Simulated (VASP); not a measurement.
Here is the system:

```
Li
1.0
   -1.74500     1.74500     1.74500
    1.74500    -1.74500     1.74500
    1.74500     1.74500    -1.74500
Li
1
Direct
  0.00000   0.00000   0.00000
```

Level of theory: vdW-DF-cx, VASP's PBE PAW potentials (set 64) (plane waves; VASP 6.6.1). Settings: 520 eV cut-off, 13×13×13 Γ-centred mesh, first-order Methfessel-Paxton smearing of 0.10 eV, potentials Li_sv.

Question: The ions, cell shape and volume are relaxed. Give the cell that the relaxation ends in.

Answer: 
```
Li
1.0
   -1.73912     1.73912     1.73912
    1.73912    -1.73912     1.73912
    1.73912     1.73912    -1.73912
Li
1
Direct
  0.00000   0.00000   0.00000
```
Space group Im-3m (229), at a tolerance of 0.03 Å.

Question: How do energy and volume change from the first to the last step?

Answer: The energy (σ→0) changes by -0.1 meV/atom and the volume by -1.0 %, in 3 ionic steps.

The compound is Li in the bcc structure. This run relaxes it. Symmetry was kept, so distortions that lower it aren't found.
